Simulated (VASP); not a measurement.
# Cd2TeS (Cmcm) in VASP: further runs

The runs below take Cd2TeS through single point, with PBEsol, r2SCAN+rVV10.

Program: VASP 6.6.1. These are calculated values, not measurements. Logs are shortened: lines on timing, memory, paths and dates and some standing lists are left out, and cuts for length are marked.

## Step 1: The cell of the first run

The structure is orthorhombic, space group Cmcm (No. 63). The conventional cell has a = 8.002 Å, b = 7.465 Å, c = 7.322 Å, α = 90.00°, β = 90.00°, γ = 90.00°. Cd (site symmetry m) has 2 S at 2.60 Å and 2 Te at 2.75 to 2.96 Å and 1 Cd at 3.04 Å within 3.4 Å. Within 3.7 Å of Te (site symmetry m2m) lie 4 Cd at 2.75 to 2.96 Å and 2 Te at 3.67 Å. S (site symmetry 2/m) has 4 Cd at 2.60 Å within 3.4 Å.

## Step 2: Single point, PBEsol

INCAR

```
PREC = Accurate
ENCUT = 500
EDIFF = 1E-6
ISMEAR = -1
SIGMA = 0.03
LREAL = False
LASPH = True
NELM = 120
ALGO = Normal
ISIF = 2
LWAVE = False
LCHARG = False
GGA = PS
NBANDS = 46
GGA_COMPAT = False
```

KPOINTS

```
regular mesh
0
Gamma
  4 4 4
```

POSCAR

```
Cd2TeS
1.0
    4.0008301820     -3.7326624169      0.0000000000
    4.0008301820      3.7326624169      0.0000000000
    0.0000000000      0.0000000000      7.3222820550
Cd Te S
4 2 2
Direct
    0.3298959653      1.0499580145      0.7500000000
    1.0499580145      0.3298959653      0.2500000000
   -0.0499580145      0.6701040347      0.7500000000
    0.6701040347     -0.0499580145      0.2500000000
    0.5198223941      0.4801776059      0.2500000000
    0.4801776059      0.5198223941      0.7500000000
    0.0000000000      0.0000000000      0.0000000000
    0.0000000000      0.0000000000      0.5000000000
```

Potentials or basis: VASP PAW PBE potentials, release 64 (Cd, Te, S).

The run is started by

```console
cat potpaw_PBE.64/Cd/POTCAR potpaw_PBE.64/Te/POTCAR potpaw_PBE.64/S/POTCAR > POTCAR
mpirun -np 1 vasp_std > vasp.out
```

OUTCAR:

```text
PREC = Accurate
   ENCUT = 500
   EDIFF = 1E-6
   ISMEAR = -1
   LREAL = False
   LASPH = True
   NELM = 120
   ISIF = 2
   GGA = PS

 ion  position               nearest neighbor table
   1  0.330  0.050  0.750-   7 2.60   8 2.60   6 2.75   6 2.96   3 3.04
   2  0.050  0.330  0.250-   7 2.60   8 2.60   5 2.75   5 2.96   4 3.04
   3  0.950  0.670  0.750-   7 2.60   8 2.60   6 2.75   6 2.96   1 3.04
   4  0.670  0.950  0.250-   7 2.60   8 2.60   5 2.75   5 2.96   2 3.04
   5  0.520  0.480  0.250-   2 2.75   4 2.75   2 2.96   4 2.96   6 3.67   6 3.67
   6  0.480  0.520  0.750-   1 2.75   3 2.75   1 2.96   3 2.96   5 3.67   5 3.67
   7  0.000  0.000  0.000-   1 2.60   2 2.60   3 2.60   4 2.60
   8  0.000  0.000  0.500-   1 2.60   2 2.60   3 2.60   4 2.60

  LATTYP: Found a base centered orthorhombic cell.
 ALAT       =     7.4653248338
 B/A-ratio  =     1.0718435624
 C/A-ratio  =     0.9808390416

  Lattice vectors:

 A1 = (  -4.0008301820,  -3.7326624169,   0.0000000000)
 A2 = (   4.0008301820,  -3.7326624169,   0.0000000000)
 A3 = (   0.0000000000,   0.0000000000,   7.3222820550)

Analysis of symmetry for initial positions (statically):
=====================================================================
 Subroutine PRICEL returns:
 Original cell was already a primitive cell.

 Routine SETGRP: Setting up the symmetry group for a
 base centered orthorhombic supercell.

 Subroutine GETGRP returns: Found  8 space group operations
 (whereof  4 operations were pure point group operations)
 out of a pool of  8 trial point group operations.

The static configuration has the point symmetry C_2h.
 The point group associated with its full space group is D_2h.

Analysis of symmetry for dynamics (positions and initial velocities):
=====================================================================
 Subroutine PRICEL returns:
 Original cell was already a primitive cell.

 Routine SETGRP: Setting up the symmetry group for a
 base centered orthorhombic supercell.

 Subroutine GETGRP returns: Found  8 space group operations
 (whereof  4 operations were pure point group operations)
 out of a pool of  8 trial point group operations.

The dynamic configuration has the point symmetry C_2h.
 The point group associated with its full space group is D_2h.

 Subroutine INISYM returns: Found  8 space group operations
 (whereof  4 operations are pure point group operations),
 and found     1 'primitive' translations

----------------------------------------------------------------------------------------

                                     Primitive cell

  volume of cell :     218.6982

  direct lattice vectors                    reciprocal lattice vectors
     4.000830182 -3.732662417  0.000000000     0.124974062 -0.133952644  0.000000000
     4.000830182  3.732662417  0.000000000     0.124974062  0.133952644  0.000000000
     0.000000000  0.000000000  7.322282055     0.000000000  0.000000000  0.136569445

  length of vectors
     5.471691773  5.471691773  7.322282055     0.183198873  0.183198873  0.136569445

  position of ions in fractional coordinates (direct lattice)
     0.329895965  0.049958014  0.750000000
     0.049958014  0.329895965  0.250000000
     0.950041986  0.670104035  0.750000000
     0.670104035  0.950041986  0.250000000
     0.519822394  0.480177606  0.250000000
     0.480177606  0.519822394  0.750000000
     0.000000000  0.000000000  0.000000000
     0.000000000  0.000000000  0.500000000

  ion indices of the primitive-cell ions
   primitive index   ion index
                 1           1
                 2           2
                 3           3
                 4           4
                 5           5
                 6           6
                 7           7
                 8           8

----------------------------------------------------------------------------------------

 KPOINTS: regular mesh

Automatic generation of k-mesh.
 Grid dimensions read from file:
 generate k-points for:    4    4    4

 Generating k-lattice:

  Cartesian coordinates                     Fractional coordinates (reciprocal lattice)
     0.031243516 -0.033488161  0.000000000     0.250000000  0.000000000  0.000000000
     0.031243516  0.033488161  0.000000000     0.000000000  0.250000000  0.000000000
     0.000000000  0.000000000  0.034142361     0.000000000  0.000000000  0.250000000

  Length of vectors
     0.045799718  0.045799718  0.034142361

  Shift w.r.t. Gamma in fractional coordinates (k-lattice)
     0.000000000  0.000000000  0.000000000

 Subroutine IBZKPT returns following result:
 ===========================================

 Found     21 irreducible k-points:

 Following reciprocal coordinates:
            Coordinates               Weight
  0.000000  0.000000  0.000000      1.000000
  0.250000  0.000000  0.000000      4.000000
  0.500000  0.000000  0.000000      2.000000
  0.250000  0.250000  0.000000      2.000000
  0.500000  0.250000  0.000000      4.000000
 -0.250000  0.250000  0.000000      2.000000
[... 13 lines left out ...]
 -0.250000  0.250000  0.500000      2.000000
  0.500000  0.500000  0.500000      1.000000
   k-points           NKPTS =     21   k-points in BZ     NKDIM =     21   number of bands    NBANDS=     46
   number of dos      NEDOS =    301   number of ions     NIONS =      8
   total plane-waves  NPLWV =  86400
   dimension x,y,z NGX =    40 NGY =   40 NGZ =   54
   dimension x,y,z NGXF=    80 NGYF=   80 NGZF=  108
   ions per type =               4   2   2
   NGX,Y,Z   is equivalent  to a cutoff of  12.15, 12.15, 12.26 a.u.
   NGXF,Y,Z  is equivalent  to a cutoff of  24.31, 24.31, 24.52 a.u.
 SYSTEM =  unknown system
   PREC   = accura    normal or accurate (medium, high low for compatibility)
   ISTART =      0    job   : 0-new  1-cont  2-samecut
   ICHARG =      2    charge: 1-file 2-atom 10-const
   ISPIN  =      1    spin polarized calculation?
   LNONCOLLINEAR =      F non collinear calculations
   LSORBIT =      F    spin-orbit coupling
   LASPH  =      T    aspherical Exc in radial PAW
   ENCUT  =  500.0 eV  36.75 Ry    6.06 a.u.   9.98  9.98 13.35*2*pi/ulx,y,z
   NELM   =    120;   NELMIN=  2; NELMDL= -5     # of ELM steps
   EDIFF  = 0.1E-05   stopping-criterion for ELM
   LREAL  =      F    real-space projection
   EDIFFG = 0.1E-04   stopping-criterion for IOM
   NSW    =      0    number of steps for IOM
   IBRION =     -1    ionic relax: 0-MD 1-quasi-New 2-CG
   NFREE  =      0    steps in history (QN), initial steepest desc. (CG)
   ISIF   =      2    stress and relaxation
   ISYM   =      2    0-nonsym 1-usesym 2-fastsym
   POTIM  = 0.5000    time-step for ionic-motion
   TEBEG  =    0.0;   TEEND  =   0.0 temperature during run
   PSTRESS=    0.0 pullay stress
   NELECT =      72.0000    total number of electrons
   NUPDOWN=      -1.0000    fix difference up-down
   EMIN   =  10.00;   EMAX   =-10.00  energy-range for DOS
   EFERMI =   0.00;   METHOD = LEGACY
   ISMEAR =    -1;   SIGMA  =   0.03  broadening in eV -4-tet -1-fermi 0-gaus
   EFERMI_NEDOS =   21; number of points for ismear=-14 and -15
   IALGO  =     38    algorithm
   IMIX   =      4    mixing-type and parameters
     AMIX     =   0.40;   BMIX     =  1.00
     AMIX_MAG =   1.60;   BMIX_MAG =  1.00
  volume/ion in A,a.u.               =      27.34       184.48
  Fermi-wavevector in a.u.,A,eV,Ry     =   1.130413  2.136171 17.385988  1.277834
  Thomas-Fermi vector in A             =   2.267110
   LORBIT       =      0    0 simple, 1 ext, 2 COOP (PROOUT), +10 PAW based schemes
   GGA     = PS    functional components
   LHFCALC =     F    Hartree Fock is set to
   AEXX    =    0.0000 exact exchange contribution
   IVDW    =     0    specifies the selected vdW correction
   LEPSILON=     F    determine dielectric tensor
   LRPA    =     F    only Hartree local field effects (RPA)
 non-spin polarized calculation
  energy-cutoff  :      500.00
  volume of cell :      218.70
 maximum number of plane-waves:      5592
   NGX = 19   NGY = 19   NGZ = 27

 number of electron      71.9999975 magnetization

 Free energy of the ion-electron system (eV)
  ---------------------------------------------------
  ext. energy  EPLUGINS =         0.00000000
  ---------------------------------------------------
  free energy    TOTEN  =       -21.28808499 eV

  energy without entropy =      -21.27895646  energy(sigma->0) =      -21.28352072

 E-fermi :   3.0185     XC(G=0):  -9.5374

 val. band max:        3.0173692747   @ k =   0.5000   0.5000   0.2500
 cond. band min:       3.2666742744   @ k =   0.0000   0.0000   0.2500
 fundamental gap:      0.2493049997
 Fermi energy:         3.0185467667

 k-point     1 :       0.0000    0.0000    0.0000
  band No.  band energies     occupation
      1      -9.8377      2.00000
      2      -9.3273      2.00000
      3      -8.8388      2.00000
      4      -8.4356      2.00000
      5      -6.1654      2.00000
      6      -6.0634      2.00000
[... 38 lines left out ...]
     45       7.3717      0.00000
     46       8.2604      0.00000

 k-point     2 :       0.2500    0.0000    0.0000
  band No.  band energies     occupation
      1      -9.7668      2.00000
      2      -9.3339      2.00000
      3      -8.8008      2.00000
      4      -8.3066      2.00000
      5      -6.1347      2.00000
      6      -6.0577      2.00000
[... 38 lines left out ...]
     45       7.8540      0.00000
     46       8.3184      0.00000

 k-point     3 :       0.5000    0.0000    0.0000
  band No.  band energies     occupation
      1      -9.6925      2.00000
      2      -9.3403      2.00000
      3      -8.7563      2.00000
      4      -8.1568      2.00000
      5      -6.1476      2.00000
      6      -6.1441      2.00000
[... 871 lines left out ...]
     45       8.2880      0.00000
     46       8.2880      0.00000

 k-point    21 :       0.5000    0.5000    0.5000
  band No.  band energies     occupation
      1      -9.5046      2.00000
      2      -9.5046      2.00000
      3      -8.2498      2.00000
      4      -8.2498      2.00000
      5      -6.0264      2.00000
      6      -6.0264      2.00000
[... 38 lines left out ...]
     45       7.5353      0.00000
     46       7.5353      0.00000

------------------------ aborting loop because EDIFF is reached ----------------------------------------

  FORCE on cell =-STRESS in cart. coord.  units (eV):
  Direction    XX          YY          ZZ          XY          YZ          ZX
  --------------------------------------------------------------------------------------
  -------------------------------------------------------------------------------------
  Total        0.4934190      0.3842900      0.3792267      0.0000000      0.0000000      0.0000000
  in kB        3.6147739      2.8152977      2.7782047      0.0000000      0.0000000      0.0000000
  external PRESSURE =       3.0694254 kB  Pullay stress =       0.0000000 kB

 VOLUME and BASIS-vectors are now :
 -----------------------------------------------------------------------------
  energy-cutoff  :      500.00
  volume of cell :      218.70
      direct lattice vectors                 reciprocal lattice vectors
     4.000830182 -3.732662417  0.000000000     0.124974062 -0.133952644  0.000000000
     4.000830182  3.732662417  0.000000000     0.124974062  0.133952644  0.000000000
     0.000000000  0.000000000  7.322282055     0.000000000  0.000000000  0.136569445

 POSITION                                       TOTAL-FORCE (eV/Angst)
 -----------------------------------------------------------------------------------
      1.51973     -1.04491      5.49171         0.024895     -0.020936      0.000000
      1.51973      1.04491      1.83057         0.024895      0.020936      0.000000
      6.48193     -1.04491      5.49171        -0.024895     -0.020936     -0.000000
      6.48193      1.04491      1.83057        -0.024895      0.020936      0.000000
      4.00083     -0.14798      1.83057        -0.000000      0.015627      0.000000
      4.00083      0.14798      5.49171        -0.000000     -0.015627     -0.000000
      0.00000      0.00000      0.00000        -0.000000      0.000000      0.000000
      0.00000      0.00000      3.66114        -0.000000      0.000000      0.000000
 -----------------------------------------------------------------------------------
    total drift:                               -0.000000     -0.000000     -0.000000

  FREE ENERGIE OF THE ION-ELECTRON SYSTEM (eV)
  ---------------------------------------------------
  free  energy   TOTEN  =       -21.2880849884 eV

  energy  without entropy=      -21.2789564593  energy(sigma->0) =      -21.28352072
```

Wall time 5.7 min (1 thread of Oxide Virtual Turin-like, shared host); peak memory 0.35 GiB.

Results:

| Property | Result |
| --- | --- |
| Free energy | -21.2881 eV |
| Pressure | 0.3 GPa |
| Largest force | 0.033 eV/Å |
| Band gap on the k mesh | zero (bands 36 and 37 overlap by 1.72 eV) |

Forces on the atoms (eV/Å):
```
Cd   0.025 -0.021  0.000
Cd   0.025  0.021  0.000
Cd  -0.025 -0.021  0.000
Cd  -0.025  0.021  0.000
Te   0.000  0.016  0.000
Te   0.000 -0.016  0.000
S    0.000  0.000  0.000
S    0.000  0.000  0.000
```

Stress tensor (GPa, compression positive):
```
0.36 0.00 0.00
0.00 0.28 0.00
0.00 0.00 0.28
```

Caveat: the PAW data sets were made with another functional, which shifts forces and pressure a little; spin-orbit coupling is left out, which moves the levels of the heavy elements.

## Step 3: Single point, r2SCAN+rVV10

This run uses another cell than the first one, of 27.81 Å³/atom.

POSCAR

```
Cd2TeS
1.0
    4.0001282690     -3.7400194116      0.0000000000
    4.0001282690      3.7400194116      0.0000000000
    0.0000000000      0.0000000000      7.4361099820
Cd Te S
4 2 2
Direct
    0.3297419151      1.0498664290      0.7500000000
    1.0498664290      0.3297419151      0.2500000000
   -0.0498664290      0.6702580849      0.7500000000
    0.6702580849     -0.0498664290      0.2500000000
    0.5196003910      0.4803996090      0.2500000000
    0.4803996090      0.5196003910      0.7500000000
    0.0000000000      0.0000000000      0.0000000000
    0.0000000000      0.0000000000      0.5000000000
```

INCAR.step1

```
SYSTEM = Cd2TeS
  PREC = Accurate
  ENCUT = 550
  ISMEAR = -1
  SIGMA = 0.03
  LREAL = .False.
  LASPH = .True.
  NELM = 120
  NBANDS = 46
  GGA = PE
  ALGO = Normal
  EDIFF = 1E-5
  LWAVE = .True.
  LCHARG = .False.
  GGA_COMPAT = .False.
```

INCAR.step2

```
SYSTEM = Cd2TeS
  PREC = Accurate
  ENCUT = 550
  EDIFF = 1E-6
  ISMEAR = -1
  SIGMA = 0.03
  LREAL = .False.
  LASPH = .True.
  NELM = 120
  ALGO = Normal
  ISIF = 2
  LWAVE = .False.
  LCHARG = .True.
  METAGGA = R2SCAN
  LMIXTAU = .True.
  LUSE_VDW = .True.
  IVDW_NL = 2
  BPARAM = 11.95
  CPARAM = 0.0093
  LELF = .True.
  LVHAR = .True.
  NBANDS = 46
  ISTART = 1
  GGA_COMPAT = .False.
```

KPOINTS

```
Automatic mesh
0
Gamma
  4 4 4
  0 0 0
```

Potentials or basis: VASP PAW PBE potentials, release 64 (Cd, Te, S).

The run is started by

```console
cat potpaw_PBE.64/Cd/POTCAR potpaw_PBE.64/Te/POTCAR potpaw_PBE.64/S/POTCAR > POTCAR
cp INCAR.step1 INCAR
mpirun -np 1 vasp_std > vasp.out
cp INCAR.step2 INCAR
mpirun -np 1 vasp_std > vasp.out
```

It took 25 min on 1 thread of Oxide Virtual Turin-like, shared host; peak memory 0.82 GiB.

The run converged. Its results:

* Free energy: -146.7763 eV
* Pressure: 0.4 GPa
* Largest force: 0.038 eV/Å
* Band gap on the k mesh: zero (bands 36 and 37 overlap by 1.35 eV)

Forces on the atoms (eV/Å):
```
Cd   0.032 -0.020  0.000
Cd   0.032  0.020  0.000
Cd  -0.032 -0.020  0.000
Cd  -0.032  0.020  0.000
Te   0.000  0.018  0.000
Te   0.000 -0.018  0.000
S    0.000  0.000  0.000
S    0.000  0.000  0.000
```

Stress tensor (GPa, compression positive):
```
0.48 0.00 0.00
0.00 0.31 0.00
0.00 0.00 0.34
```

Levels at points of the mesh, in eV from the Fermi level:
| k point | band 32 | band 33 | band 34 | band 35 | band 36 | band 37 | band 38 | band 39 | band 40 | band 41 |
| --- | --- | --- | --- | --- | --- | --- | --- | --- | --- | --- |
| (0.00, 0.00, 0.00) | -2.30 | -2.21 | -1.23 | -1.13 | -1.11 | -0.73 | 0.53 | 1.01 | 2.20 | 3.24 |
| (0.50, 0.00, 0.00) | -2.27 | -1.94 | -1.90 | -1.06 | -0.14 | 0.38 | 1.33 | 2.00 | 2.34 | 3.78 |
| (0.50, 0.50, 0.00) | -2.74 | -1.52 | -1.05 | -1.03 | 0.62 | 1.62 | 3.65 | 3.93 | 4.15 | 4.21 |
| (0.00, 0.00, 0.50) | -2.09 | -1.91 | -1.91 | -1.24 | -1.24 | -0.40 | -0.40 | 0.70 | 0.70 | 4.91 |
| (0.50, 0.00, 0.50) | -2.40 | -2.05 | -2.05 | -1.46 | -1.46 | 1.08 | 1.08 | 3.05 | 3.05 | 4.43 |
| (0.50, 0.50, 0.50) | -1.85 | -1.61 | -1.61 | -1.34 | -1.34 | 3.26 | 3.26 | 3.73 | 3.73 | 4.59 |

Caveat: the PAW data sets were made with another functional, which shifts forces and pressure a little; spin-orbit coupling is left out, which moves the levels of the heavy elements.

The gap in the log of VASP goes by the Fermi energy; the results here count the filled bands.